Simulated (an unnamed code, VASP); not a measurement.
# SnTeSe in two plane-wave programs, part 2 of 2

Aim: how closely do two programs agree when they are given the same cell, functional and k mesh? The cell is taken from a series of runs on this material, whose earlier steps may have relaxed, scaled, displaced or heated it; both programs get it as it stands.

VASP 6.6.1 and the unnamed code.

So far: Starting point; VASP: zone-centre phonons, PBE.

## 3. The unnamed code: zone-centre phonons, PBE

Level of this step: the unnamed code beside VASP: Kohn-Sham DFT, plane waves, PBE (unnamed code).

The unnamed code runs on its PAW soft_1 files.

The same cell, functional, mesh and smearing now go to the unnamed code, which takes its cutoff from its data sets.

input.yaml reads:

```yaml
crystal:
  lattice:
    - [4.0724645243, 0.0, 0.0]
    - [-2.0362322621, 3.4577036608, 0.0]
    - [0.0, 0.0, 30.0]
  atoms:
    - { symbol: Sn, position: [0.00113716, 0.0022743201, 0.3351618678] }
    - { symbol: Se, position: [0.3344096065, 0.668819213, 0.3868849526] }
    - { symbol: Te, position: [0.6644532335, 0.328906467, 0.2746198461] }
  periodic: [true, true, false]
kpoints:
  mp_grid: { grid: [12, 12, 1] }
hamiltonian:
  xc: pbe
  pseudopotentials: { kind: paw, paw: { folder: soft_1 } }
scf:
  occupations: { method: methfessel_paxton, width: 0.2 }
output:
  eigenvalues: true
phonons:
  method: dfpt
```

On the command line:

```sh
> dft run input.yaml --threads 8 --pin off --max-ram 16384MiB --backend cpu --events-out ev --progress --plain --runs-dir out
```

Numbers of over 12 decimals in the logs are rounded to 6 here.

The log of the run:

```text
zone centre: on kpoints.mp_grid the ground state, and the responses unless they are solved on pairs of k-points, stand on 43 of the mesh's 144 k-points, reduced under 2 symmetry operations, with k and −k counted as one. Each operation leaves every solved displacement unchanged or reverses it
Engine: dft, x86_64-unknown-linux-gnu
Pseudopotentials: kind: paw
Pseudopotential: Sn, paw, valence charge 14, recommended cutoff 420 eV (normal), soft_1/Sn.paw
Pseudopotential: Se, paw, valence charge 16, recommended cutoff 420 eV (normal), soft_1/Se.paw
Pseudopotential: Te, paw, valence charge 16, recommended cutoff 420 eV (normal), soft_1/Te.paw
Functional definition: PBE
  parameter kappa = 0.804
  parameter beta = 0.066725
  exchange = pbe_x(kappa = kappa, mu = beta*pi^2/3)
  correlation = pbe_c(beta = beta)
Crystal: 3 atoms, lattice volume = 422.441 Å³
Basis set: ecut = 420 eV, 8305 PW (Γ), exchange–correlation on 60×60×432 points (8 copies of the dense FFT grid, shifted against one another)
Bands: 28, of which v1, the nominal top of the filled ones, is band 23 counted from 1 (22 counted from 0)
Symmetry: 2 space group operations
k-points: 43 of 144 (time reversal used)
Non-local potential: Sn, projectors of the file, l = 0: 2, l = 1: 2, l = 2: 2, l = 3: 1
Non-local potential: Se, projectors of the file, l = 0: 2, l = 1: 2, l = 2: 3, l = 3: 1
Non-local potential: Te, projectors of the file, l = 0: 2, l = 1: 2, l = 2: 2, l = 3: 1
PAW form: soft (Blöchl's): semilocal exchange-correlation on the pseudo side does not see the compensation charge
PAW one-centre angular grid: Sn, 590 points (default); XC on 64 Gauss nodes
PAW one-centre angular grid: Se, 590 points (default); XC on 64 Gauss nodes
PAW one-centre angular grid: Te, 590 points (default); XC on 64 Gauss nodes
Initial density: superposition of atomic densities (neutral atoms: chi_scale 0, normalization atom)
Initial wavefunctions: pseudopotential atomic-orbital guess
Functional: x = pbe(κ = 0.804, μ = 0.219515), c = pbe(β = 0.066725)
iter 1 solved again at ethr=1.96e-3 eV; its pass at ethr=3.10e-3 eV (dr2=9.03e-1 eV) is discarded
SCF iter   1: F=—  HF=-18474.147293 eV  |F-HF|=—  |Δ(HF+E_count)|=         —  Δρ=1.11e-2  dr2=9.15e-1  ethr=1.96e-3  ⟨swp⟩=1.1  Hψ=9459  notcnv=0
preconditioner: auto → LDOS  [metal: Δε(μ)=0.005 eV  Ē_g=8.944 eV  σ=0.200 eV  W_gap=0.02  n_scr=48 (ndim 8)  ℏωp=7.2 eV  f_vac=0.755  D(μ)=0.89/eV (n_scr^D=4)  β→1.0]
SCF iter   2: F=—  HF=-18474.095599 eV  |F-HF|=—  |Δ(HF+E_count)|=   5.17e-2  S|Δr|=    0.00e0  Δρ=7.28e-3  dr2=1.07e0  ethr=1.96e-3  ⟨swp⟩=4.1  Hψ=3053  notcnv=0  defer=9
SCF iter   3: F=—  HF=-18473.954005 eV  |F-HF|=—  |Δ(HF+E_count)|=   1.42e-1  S|Δr|=    0.00e0  Δρ=1.42e-3  dr2=4.27e-2  ethr=1.96e-3  ⟨swp⟩=3.1  Hψ=2155  notcnv=0  defer=13
SCF iter   4: F=—  HF=-18473.950999 eV  |F-HF|=—  |Δ(HF+E_count)|=   3.01e-3  S|Δr|=    0.00e0  Δρ=5.29e-4  dr2=2.90e-3  ethr=9.29e-5  ⟨swp⟩=3.0  Hψ=2049  notcnv=0  defer=13
SCF iter   5: F=—  HF=-18473.950457 eV  |F-HF|=—  |Δ(HF+E_count)|=   5.42e-4  S|Δr|=    0.00e0  Δρ=1.16e-4  dr2=1.09e-4  ethr=6.30e-6  ⟨swp⟩=3.0  Hψ=1949  notcnv=0  defer=13
SCF iter   6: F=—  HF=-18473.950510 eV  |F-HF|=—  |Δ(HF+E_count)|=   5.33e-5  S|Δr|=    0.00e0  Δρ=3.73e-5  dr2=1.35e-5  ethr=2.37e-7  ⟨swp⟩=3.6  Hψ=2435  notcnv=0  defer=13
SCF iter   7: F=—  HF=-18473.950514 eV  |F-HF|=—  |Δ(HF+E_count)|=   4.48e-6  S|Δr|=    0.00e0  Δρ=1.12e-5  dr2=5.51e-7  ethr=2.93e-8  ⟨swp⟩=3.3  Hψ=2150  notcnv=0  defer=13
SCF iter   8: F=—  HF=-18473.950562 eV  |F-HF|=—  |Δ(HF+E_count)|=   4.75e-5  S|Δr|=    0.00e0  Δρ=3.11e-6  dr2=5.25e-8  ethr=1.20e-9  ⟨swp⟩=3.6  Hψ=2628  notcnv=0  defer=13
SCF iter   9: F=—  HF=-18473.950562 eV  |F-HF|=—  |Δ(HF+E_count)|=   1.44e-8  S|Δr|=    0.00e0  Δρ=9.92e-7  dr2=3.15e-9  ethr=1.14e-10  ⟨swp⟩=3.3  Hψ=2681  notcnv=0  defer=13
SCF iter  10: F=—  HF=-18473.950562 eV  |F-HF|=—  |Δ(HF+E_count)|=   4.20e-8  S|Δr|=    0.00e0  Δρ=2.50e-7  dr2=1.53e-10  ethr=6.84e-12  ⟨swp⟩=3.9  Hψ=2799  notcnv=0  defer=13
SCF iter  11: F=—  HF=-18473.950562 eV  |F-HF|=—  |Δ(HF+E_count)|=   6.38e-9  S|Δr|=    0.00e0  Δρ=5.21e-8  dr2=1.49e-11  ethr=1.00e-12  ⟨swp⟩=3.0  Hψ=2200  notcnv=0  defer=13
SCF iter  12: F=-18473.950562 eV  HF=-18473.950562 eV  |F-HF|=1.56e-10  |Δ(HF+E_count)|=  6.15e-10  S|Δr|=    0.00e0  Δρ=1.08e-8  dr2=4.21e-13  ethr=1.00e-12  ⟨swp⟩=15.7  Hψ=7844  notcnv=0
SCF 1 converged in 12 iterations: F = -18473.950562 eV  dr2 = 4.21e-13
  greatest PAW one-centre occupation: 1.000 electrons in one spin orbital (limit 2), on the Se atom at site 1 (counted from 0), in its partial waves of l = 2
DFPT response loops at Γ: preconditioner auto → none (partly filled bands, converged f_vac=0.759); β = 0.50; Broyden in place of MSR1
SCF converged after 12 iterations
Stability not checked: this state was not tested for a lower state beside it, because cold or Methfessel-Paxton smearing, or corrected tetrahedra, fill the levels in a way that the test cannot read (fill_not_monotonic; see scf.lower_state_search)
Free energy (F): -18473.950562 eV
Harris-Foulkes:  -18473.950562 eV  (|F-HF|=1.56e-10)
Internal energy: -18473.949767 eV  (E = F + TS)
E sigma→0 (E₀):  -18473.950363 eV
Entropy (-TS):   -0.000795 eV (-0.265 meV/atom)
Fermi energy:    -5.312023 eV
Step filling:    the computed levels leave a gap of 0.0590 eV = 0.3 smearing widths at the electron count; against every level under it full and every level over it empty, smearing changes F+E_penalty+E_count by -0.281 meV and its σ→0 estimate by -0.082 meV
--- Per-component energies (eV) ---
  E_band       = -1375.434198
  E_kinetic    = 448.820725
  E_local      = -84150.605947  (includes V_loc(G=0)·N_el)
  E_nonlocal   = -143.406365
  E_hartree    = 41825.059248
  E_xc         = -331.428120
  E_vxc        = -269.931823  (∫ρ·V_xc dr)
  E_paw        = -11172.500346  (= ΣΔE_a)
  E_vpaw       = -910.429326  (= ΣTr[D̂ρ^β])
  E_aug_tail   = 0.000031  (compensation charges beyond the density's cutoff)
  E_ewald      = 35050.111008
  E_smearing   = -0.000795  (= −TS)
  E_closure    = -0.000000  (closes the sum)
  Σ components = -18473.950562   (vs F -18473.950562, Δ=0.00e0)
--- Band table (eV; the first three rows and the last of 43) ---
  k-point 0: bands = [... 19 lower, -6.5160, -6.4398, -5.3655, -5.2289, -4.7018, -2.6950, -1.8265 (-1.8265°), -1.7114, ... 1 higher]
  k-point 1: bands = [... 19 lower, -6.7633, -6.6590, -5.7669, -5.3971, -4.3084, -2.4157, -1.7021 (-1.7021°), -1.6754, ... 1 higher]
  k-point 2: bands = [... 19 lower, -6.9907, -6.7770, -6.5452, -5.5047, -4.0563, -2.3936, -1.3247 (-1.3247°), -1.0775, ... 1 higher]
  k-point 42: bands = [... 19 lower, -8.7710, -8.0383, -6.8560, -6.1450, -4.2768, -1.5481, -0.6803, -0.2449, ... 1 higher]
  ° read free of the cell's end (the report's vacuum.weakly_bound_levels)
--- Phonons (Γ-DFPT): 9 representative perturbations + reference, on 43 of 144 k-points (Σ response iterations 33) ---
  k mesh reduced under 2 symmetry operations, with k and −k counted as one. Each operation leaves every solved displacement unchanged or reverses it
  ASR residual: 1.568e-4 → 0.000e0 eV/Å²; symmetrization residual: 3.787e-5 eV/Å²
  ASR residual per site (eV/Å²): 1.57e-4 9.90e-5 3.03e-5
  Γ frequencies (cm⁻¹): 0.00 0.00 0.00 75.09 79.36 108.56 115.10 130.99 204.92
  non-analytic LO–TO correction: not included (Born effective charges unavailable; polar crystals: no LO–TO splitting at Γ)
```

Elapsed: 60 s, on 8 threads of AMD EPYC 7B13 (Zen 3), shared host; peak memory 2.3 GiB.

## 4. Differences

Known differences besides the potentials themselves: the unnamed code cuts the interaction across the vacuum, VASP repeats the sheet without a dipole correction; the data sets hold 46 valence electrons in the unnamed code (on its PAW soft_1 files) and 26 in VASP; the cutoff is 420 eV in the unnamed code and 500 eV in VASP. Total energies have different zeros and are not compared.

Both answers:

```
             quantity  unnamed  VASP  difference
optical mode 1 (cm⁻¹)    75.1   75.1     +0.00 %
optical mode 2 (cm⁻¹)    79.4   79.4     +0.01 %
optical mode 3 (cm⁻¹)   108.6  108.2     +0.30 %
optical mode 4 (cm⁻¹)   115.1  114.9     +0.20 %
optical mode 5 (cm⁻¹)   131.0  131.3     -0.26 %
optical mode 6 (cm⁻¹)   204.9  205.3     -0.18 %
```

Modes are paired by rising frequency, not by their patterns, so a pair may set unlike modes beside each other; they are those without the splitting of longitudinal modes. Where the cell holds vacuum, a pressure given here is an average over it and none of the material.

## 5. Results

```json
{"r.m.s. difference of the optical zone-centre modes, each program's sorted by frequency (zone-centre phonons, PBE)": "0.26 cm⁻¹"}
```

In words: The r.m.s. difference of the optical zone-centre modes, each program's sorted by frequency is 0.26 cm⁻¹ (zone-centre phonons, PBE). The data sets hold unlike numbers of valence electrons (46 in the unnamed code and 26 in VASP), so part of the differences may come from the potentials. Such differences can come from data sets, numerical settings and the points named under the comparisons, not from the functional's error against experiment.

[Lines on the potential files, build, host, timing and source positions are cut from VASP's logs without a mark.]

[Logs are printed without paths, hosts, clocks, repeated set-up lines and the standing remarks that a program may print on its own settings, such as how far it seeks lower states.]

[Hosts, paths, dates, database ids (printed as entryN), source tags and the programs' standing remarks are cut or masked in the printed files.]

[VASP runs that did not converge can be left out without a line of their own.]
